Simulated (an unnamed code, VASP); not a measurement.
**MoSeS (2H-MoSSe bilayer, AA): VASP beside the unnamed code**

One calculation is typed for both programs; each brings its own data sets. How far apart do they land? The structure shown is the start of the unnamed-code relaxation below; VASP solves that cell, so the two are compared at the walk's first step.

Main program and level: unnamed code; plane waves, with VASP 6.6.1 beside it; PBE with D3(BJ).

## (1) Set-up

The cell holds 6 atoms: 2 Se, 2 Mo and 2 S. Its edges and angles: a = 3.250 Å, b = 3.250 Å, c = 43.472 Å, α = 90.0°, β = 90.0°, γ = 120.0°. Vacuum lies along c. The height across the vacuum is the one that the program set for its solve, not the one typed.

Structure file:

```cif
data_structure
_symmetry_space_group_name_H-M 'P 1'
_symmetry_Int_Tables_number 1
_cell_length_a 3.2500
_cell_length_b 3.2500
_cell_length_c 43.4723
_cell_angle_alpha 90.000
_cell_angle_beta 90.000
_cell_angle_gamma 120.000
_cell_volume 397.66
loop_
_atom_site_label
_atom_site_type_symbol
_atom_site_fract_x
_atom_site_fract_y
_atom_site_fract_z
_atom_site_occupancy
Se1 Se 0.33333 0.66667 0.20703 1
Se2 Se 0.33333 0.66667 0.35524 1
Mo3 Mo 0.00000 0.00000 0.24863 1
Mo4 Mo 0.00000 0.00000 0.39684 1
S5 S 0.33333 0.66667 0.28508 1
S6 S 0.33333 0.66667 0.43329 1
```

## (2) the unnamed code: relaxation, PBE with D3(BJ)

The unnamed code runs on its default PAW (the set named soft_2) files.

The two programs are compared at the cell with which this relaxation starts, whose forces are those of its first step.

Contents of input.yaml:

```yaml
crystal:
  lattice:
    - [3.25, 0.0, 0.0]
    - [-1.625, 2.8145825623, 0.0]
    - [0.0, 0.0, 27.8361427565]
  atoms:
    - { symbol: Se, position: [0.3333333333, 0.6666666667, 0.3233206583] }
    - { symbol: Mo, position: [0.0, 0.0, 0.3882874707] }
    - { symbol: S, position: [0.3333333333, 0.6666666667, 0.4452151107] }
    - { symbol: Se, position: [0.3333333333, 0.6666666667, 0.5547848893] }
    - { symbol: Mo, position: [0.0, 0.0, 0.6197517018] }
    - { symbol: S, position: [0.3333333333, 0.6666666667, 0.6766793417] }
  periodic: [true, true, false]
kpoints:
  mp_grid: { grid: [12, 12, 1] }
hamiltonian:
  xc: pbe
  dispersion: d3bj
scf:
  occupations: { method: fermi_dirac, width: 0.05 }
  convergence: { dr2_threshold: 1.0e-09 }
relax:
  f_tol: 0.004
  max_steps: 90
  cell: {}
output:
  write_potential: true
  write_density: true
  volumetric_format: npy
```

Command:

```sh
dft run input.yaml --threads 4 --pin off --max-ram 6144MiB --backend cpu --events-out ev --progress --plain --runs-dir out
```

Numbers of over 12 decimals in the logs are rounded to 6 here.

What it wrote:

```text
Warning: crystal.periodic: the lattice vector that does not repeat stood 0.000° off the slab's normal, 27.836 Å along it as the deck builds it. The run solves the slab on a vector along the normal, 43.472 Å long, with every atom where it was (on the deck's vector they left 18.00 Å outside them, and the widest stretch free of ions among them is 3.05 Å). A fractional position that the run reports is one of the run's ce [...]
Warning: relax.cell: scf.convergence.dr2_threshold = 1e-9 eV is looser than the 1.52488397385e-10 eV advised for a relaxation that steers and ends on the stress (1e-10 eV for each atom of the cell: 6, times the square of relax.cell.stress_2d_tol = 0.05 N/m over 19.8 Å (the atoms' height at the walk's start and 5 Å past either face), 2.521e-2 GPa, over a crystal's default 0.05). What an SCF threshold leaves in a stress goes as its square root, and in the free energy as the threshold itself, and one threshold admits the most on a small cell: [figures from the program's tests cut] Set scf.convergence.dr2_threshold to 1.52488397385e-10 eV or tighter. [rest of the remark cut]
crystal.periodic: the lattice vector that does not repeat stood 0.000° off the slab's normal, 27.836 Å along it as the deck builds it. The run solves the slab on a vector along the normal, 43.472 Å long, with every atom where it was (on the deck's vector they left 18.00 Å outside them, and the widest stretch free of ions among them is 3.05 Å). A fractional position that the run reports is one of the run's cell, which [...]
Engine: dft, aarch64-unknown-linux-gnu
Pseudopotentials: kind: paw
Pseudopotential: Se, paw, valence charge 16, recommended cutoff 420 eV (normal), Se.paw
Pseudopotential: Mo, paw, valence charge 14, recommended cutoff 420 eV (normal), Mo.paw
Pseudopotential: S, paw, valence charge 6, recommended cutoff 420 eV (normal), S.paw
Functional definition: PBE
  parameter kappa = 0.804
  parameter beta = 0.066725
  exchange = pbe_x(kappa = kappa, mu = beta*pi^2/3)
  correlation = pbe_c(beta = beta)
[...]
SCF iter   6: F=—  HF=-22661.165335 eV  |F-HF|=—  |Δ(HF+E_count)|=  1.67e-10  Δρ=1.24e-6  dr2=7.40e-9  ethr=2.88e-10  ⟨swp⟩=3.0  Hψ=1398  notcnv=0
SCF iter   7: F=—  HF=-22661.165335 eV  |F-HF|=—  |Δ(HF+E_count)|=   5.39e-9  Δρ=5.84e-7  dr2=5.67e-9  ethr=1.03e-11  ⟨swp⟩=3.3  Hψ=1823  notcnv=0
SCF iter   8: F=—  HF=-22661.165335 eV  |F-HF|=—  |Δ(HF+E_count)|=  5.53e-10  Δρ=3.57e-7  dr2=2.64e-9  ethr=7.88e-12  ⟨swp⟩=2.8  Hψ=1128  notcnv=0
SCF iter   9: F=-22661.165335 eV  HF=-22661.165335 eV  |F-HF|=2.00e-10  |Δ(HF+E_count)|=  2.73e-10  Δρ=1.16e-7  dr2=1.45e-10  ethr=1.39e-12  ⟨swp⟩=10.1  Hψ=6247  notcnv=0
SCF 6 converged in 9 iterations: F = -22661.165335 eV  dr2 = 1.45e-10
relax step   6: F+E_penalty+E_count = -22661.16533513 eV  Δ(F+E_penalty+E_count) = -6.956e-5 eV  max|allowed force component| = 4.381e-3 eV/Å  Δτ_max = 0.0021 Å  P = -0.005 N/m  Ω = 389.077 Å³  energy of the carried Pulay correction = +2.838e-4 eV  fix = [c, alpha, beta]  reactions: c -0.000 N/m  (9 SCF iters, accepted)
[...]
relax step   7: F+E_penalty+E_count = -22661.16533726 eV  Δ(F+E_penalty+E_count) = -2.129e-6 eV  max|allowed force component| = 5.910e-5 eV/Å  Δτ_max = 0.0003 Å  P = -0.000 N/m  Ω = 389.046 Å³  energy of the carried Pulay correction = +2.848e-4 eV  fix = [c, alpha, beta]  reactions: c -0.000 N/m  (6 SCF iters, accepted)
[...]
relax step   8: F+E_penalty+E_count = -22661.16502710 eV  Δ(F+E_penalty+E_count) = +3.102e-4 eV  max|allowed force component| = 6.814e-5 eV/Å  Δτ_max = 0.0000 Å  P = +0.003 N/m  Ω = 389.046 Å³  fix = [c, alpha, beta]  reactions: c +0.000 N/m  stress off target by 2.61e-3 N/m on what of the cell is left free  SCF on the basis re-selected at this cell (its energy is not comparable with the rows above)  (6 SCF iters)
basis re-selected at this cell: Δ(F+E_penalty+E_count) = +3.102e-4 eV, ΔP = +0.003 N/m vs the last step (what re-selecting the basis moved, of the pressure what is left beyond the Pulay correction that the steps carried, after the strain that the cell walked since its last selection, with what the two solves' SCF thresholds leave and, on support functions, any second-order correction that the steps lacked; it is no m [...]
SCF converged after 6 iterations
Free energy (F): -22661.165027 eV
Harris-Foulkes:  -22661.165027 eV  (|F-HF|=1.75e-10)
Internal energy: -22661.165022 eV  (E = F + TS)
E sigma→0 (E₀):  -22661.165025 eV
Entropy (-TS):   -0.000005 eV (-0.001 meV/atom)
Fermi energy:    -4.790662 eV
--- Per-component energies (eV) ---
  E_band       = -2193.323610
  E_kinetic    = 1336.342054
  E_local      = -358648.763919  (includes V_loc(G=0)·N_el)
  E_nonlocal   = -848.929919
  E_hartree    = 178329.824025
  E_xc         = -771.656841
  E_vxc        = -832.031757  (∫ρ·V_xc dr)
  E_paw        = -11425.547061  (= ΣΔE_a)
  E_vpaw       = 140.413799  (= ΣTr[D̂ρ^β])
  E_aug_tail   = -0.001106  (compensation charges beyond the density's cutoff)
  E_ewald      = 169369.810862
  E_disp       = -2.243116  (pairwise vdW)
  E_smearing   = -0.000005  (= −TS)
  E_closure    = 0.000000  (closes the sum)
  Σ components = -22661.165027   (vs F -22661.165027, Δ=0.00e0)
--- Forces (eV/Å), atoms counted from 1 ---
  atom   1  Se     0.00000000     0.00000000     0.00001512
  atom   2  Mo    -0.00000000     0.00000000    -0.00006877
  atom   3  S      0.00000000     0.00000000     0.00004503
  atom   4  Se     0.00000000     0.00000000    -0.00005583
  atom   5  Mo    -0.00000000     0.00000000     0.00003068
  atom   6  S      0.00000000     0.00000000     0.00002998
  max |Σ_I F_I| component: 3.78e-6 eV/Å
--- 2D stress c σ (N/m, compression-positive) ---
        0.002608       0.000000      -0.000000
       -0.000000       0.002608      -0.000000
       -0.000000      -0.000000       0.000000
  P = ½ c Tr σ = 0.0026 N/m
--- Band table (eV; the first three rows and the last of 19) ---
  k-point 0: bands = ["-66.7515", "-66.0691", "-53.3571", "-53.3571", "-53.3135", "-53.3135", "-53.2975", "-52.6693", "-52.6693", "-52.6284", "-52.6284", "-52.6132", "-40.9184", "-40.6914", "-40.6914", "-40.2342", "-40.0091", "-40.0091", "-20.2726", "-19.5954", "-18.9730", "-18.2761", "-11.5717", "-10.8149", "-8.3889", "-8.3889", "-8.1129", "-7.6950", "-7.6950", "-7.2145", "-7.0984", "-7.0984", "-6.4146", "-6.4146", "-5.9290", "-5.2847", "-3.0752", "-3.0752", "-2.7340", "-2.7340", "-2.3848", "-2.3848", "-2.0516", "-2.0516"]
  k-point 1: bands = ["-66.7493", "-66.0669", "-53.3571", "-53.3567", "-53.3136", "-53.3135", "-53.2973", "-52.6693", "-52.6689", "-52.6285", "-52.6284", "-52.6130", "-40.9137", "-40.7144", "-40.6966", "-40.2294", "-40.0321", "-40.0144", "-20.1708", "-19.4942", "-18.9217", "-18.2253", "-11.4523", "-10.6959", "-8.6824", "-8.3097", "-8.2577", "-7.9534", "-7.6148", "-7.4411", "-7.2357", "-7.0304", "-6.5531", "-6.4498", "-5.8772", "-5.3374", "-3.2567", "-3.1370", "-2.9958", "-2.7905", "-2.5594", "-2.4355", "-2.3048", "-2.1085"]
  k-point 2: bands = ["-66.7434", "-66.0609", "-53.3570", "-53.3556", "-53.3140", "-53.3137", "-53.2968", "-52.6693", "-52.6679", "-52.6289", "-52.6286", "-52.6125", "-40.9007", "-40.7769", "-40.7108", "-40.2165", "-40.0946", "-40.0286", "-19.8793", "-19.2050", "-18.7752", "-18.0807", "-11.1408", "-10.3889", "-9.2522", "-8.7347", "-8.5150", "-8.1746", "-7.9656", "-7.4759", "-7.4636", "-7.1332", "-6.7849", "-6.5838", "-6.0209", "-5.5617", "-3.8155", "-3.4032", "-3.2455", "-2.9725", "-2.6435", "-2.5673", "-2.4913", "-1.8129"]
  k-point 18: bands = ["-66.7147", "-66.0323", "-53.3539", "-53.3535", "-53.3153", "-53.3146", "-53.2943", "-52.6661", "-52.6658", "-52.6302", "-52.6295", "-52.6100", "-40.9442", "-40.9048", "-40.8385", "-40.2617", "-40.2224", "-40.1543", "-18.0740", "-17.8869", "-17.3959", "-17.1775", "-11.2407", "-10.5828", "-10.5526", "-10.0311", "-9.8970", "-9.4830", "-9.3413", "-8.9217", "-8.7664", "-8.2243", "-8.1437", "-7.3840", "-5.9629", "-5.2798", "-4.2836", "-3.5977", "-3.1898", "-2.5953", "-2.4569", "-1.8748", "-1.1943", "-0.4767"]
  the weakly bound empty levels are not read free of the cell's end (no_gap_told)
--- Relaxed structure (7 steps of the walk, 7 accepted, 1 SCFs on fresh bases) ---
  F+E_penalty+E_count = -22661.16502710 eV   max|allowed force component| = 6.814e-5 eV/Å   (the final SCF, on the basis selected at the relaxed cell)
  cell:  # Å, volume = 389.0461 Å³
    - [3.214615, 0.0, 0]
    - [-1.607307, 2.783938, 0]
    - [0, 0, 43.472286]
  atoms:
    - { symbol: Se, position: [0.333333, 0.666667, 0.204572] }
    - { symbol: Mo, position: [2.4671622769088904e-17, 4.934324554140898e-17, 0.243911] }
    - { symbol: S, position: [0.333333, 0.666667, 0.279153] }
    - { symbol: Se, position: [0.333333, 0.666667, 0.361511] }
    - { symbol: Mo, position: [2.4671622769088904e-17, 4.934324554140898e-17, 0.400833] }
    - { symbol: S, position: [0.333333, 0.666667, 0.436124] }
```

The job ended after 89 s (4 threads of Arm Neoverse V1, shared host).

## (3) VASP: single point, PBE with D3(BJ), start cell

The same cell, functional, mesh and smearing now go to VASP, with its own data sets.

Lines of VASP's logs that name or quote its potential files are left out.

Contents of INCAR:

```
SYSTEM = MoSeS
PREC = Accurate
ENCUT = 400
EDIFF = 1E-06
NELM = 120
ISMEAR = -1
SIGMA = 0.05
LREAL = .FALSE.
ALGO = Normal
GGA = PE
IVDW = 12
NBANDS = 32
LASPH = .TRUE.
LORBIT = 11
LWAVE = .FALSE.
LCHARG = .FALSE.
ISIF = 2
LDIPOL = .TRUE.
IDIPOL = 3
DIPOL = 0.5 0.5 0.321
LVHAR = .TRUE.
GGA_COMPAT = .FALSE.
EFERMI = MIDGAP
NELMDL = -8
KPAR = 2
```

Contents of POSCAR:

```
MoSeS
1.0
    3.2500000000      0.0000000000      0.0000000000
   -1.6250000000      2.8145830000      0.0000000000
    0.0000000000      0.0000000000     43.4722860000
Se Mo S
2 2 2
Direct
    0.3333332149      0.6666664298      0.2070284503
    0.3333332149      0.6666664298      0.3552394507
    0.0000000000      0.0000000000      0.2486279419
    0.0000000000      0.0000000000      0.3968389654
    0.3333332149      0.6666664298      0.2850798092
    0.3333332149      0.6666664298      0.4332908327
```

Contents of KPOINTS:

```
Automatic mesh
0
Gamma
12 12 1
0 0 0
```

The projector-augmented-wave data sets are Se, Mo_sv and S (PBE family, release 64).

Command:

```sh
mpirun -np 2 vasp_std
```

What it wrote:

```text
[banner, memory and clock lines left out]
running    2 mpi-ranks, on    1 nodes
 distrk:  each k-point on    1 cores,    2 groups
 distr:  one band on    1 cores,    1 groups

 POSCAR found type information on POSCAR SeMoS
 POSCAR found :  3 types and       6 ions
 LDA part: xc-table for (Slater+PW92), standard interpolation
 POSCAR, INCAR and KPOINTS ok, starting setup
 FFT: planning ... GRIDC
 FFT: planning ... GRID_SOFT
 FFT: planning ... GRID
 WAVECAR not read
 entering main loop
       N       E                     dE             d eps       ncg     rms          rms(c)
DAV:   1     0.370727255767E+03    0.37073E+03   -0.23332E+04  1624   0.104E+03
DAV:   2    -0.110010991483E+02   -0.38173E+03   -0.37561E+03  1656   0.266E+02
DAV:   3    -0.432510406819E+02   -0.32250E+02   -0.31990E+02  1512   0.729E+01
DAV:   4    -0.440630976980E+02   -0.81206E+00   -0.80602E+00  1552   0.121E+01
DAV:   5    -0.440875682970E+02   -0.24471E-01   -0.24431E-01  1560   0.194E+00
DAV:   6    -0.440883798925E+02   -0.81160E-03   -0.81092E-03  1632   0.349E-01
DAV:   7    -0.440884261345E+02   -0.46242E-04   -0.46235E-04  1640   0.646E-02
DAV:   8    -0.440884266311E+02   -0.49661E-06   -0.49614E-06  1352   0.640E-03    0.256E+01
DAV:   9    -0.424231894288E+02    0.16652E+01   -0.21322E+01  1296   0.244E+01    0.105E+01
DAV:  10    -0.420359844040E+02    0.38721E+00   -0.14880E+01  1384   0.185E+01    0.726E+00
DAV:  11    -0.413578321671E+02    0.67815E+00   -0.31291E+00  1416   0.914E+00    0.261E+00
DAV:  12    -0.413607234976E+02   -0.28913E-02   -0.28353E-01  1584   0.321E+00    0.129E+00
DAV:  13    -0.413471421960E+02    0.13581E-01   -0.62541E-02  1512   0.162E+00    0.577E-01
DAV:  14    -0.413456423282E+02    0.14999E-02   -0.24506E-02  1576   0.811E-01    0.228E-01
[...]
DAV:  22    -0.413453288305E+02   -0.50398E-04   -0.22672E-06  1176   0.603E-03    0.397E-03
DAV:  23    -0.413453881913E+02   -0.59361E-04   -0.40413E-06  1152   0.652E-03    0.235E-03
DAV:  24    -0.413454095102E+02   -0.21319E-04   -0.72987E-07  1048   0.283E-03    0.211E-03
DAV:  25    -0.413454515001E+02   -0.41990E-04   -0.13493E-06  1040   0.338E-03    0.141E-03
DAV:  26    -0.413454587262E+02   -0.72261E-05   -0.14076E-07   952   0.120E-03    0.101E-03
DAV:  27    -0.413454657041E+02   -0.69779E-05   -0.10088E-07   888   0.104E-03    0.378E-04
DAV:  28    -0.413454712673E+02   -0.55632E-05   -0.18821E-07   912   0.935E-04    0.289E-04
DAV:  29    -0.413454720139E+02   -0.74660E-06   -0.10822E-08   800   0.386E-04
   1 F= -.43589458E+02 E0= -.43589441E+02  d E =-.327811E-04
```

(Part 1 of 2 ends here.)

[Lines on the potential files, build, host, timing and source positions are cut from VASP's logs without a mark.]

[Logs are printed without paths, hosts, clocks, repeated set-up lines and the standing remarks that a program may print on its own settings, such as how far it seeks lower states.]

[Hosts, paths, dates, database ids (printed as entryN), source tags and the programs' standing remarks are cut or masked in the printed files.]

[VASP runs that did not converge can be left out without a line of their own.]
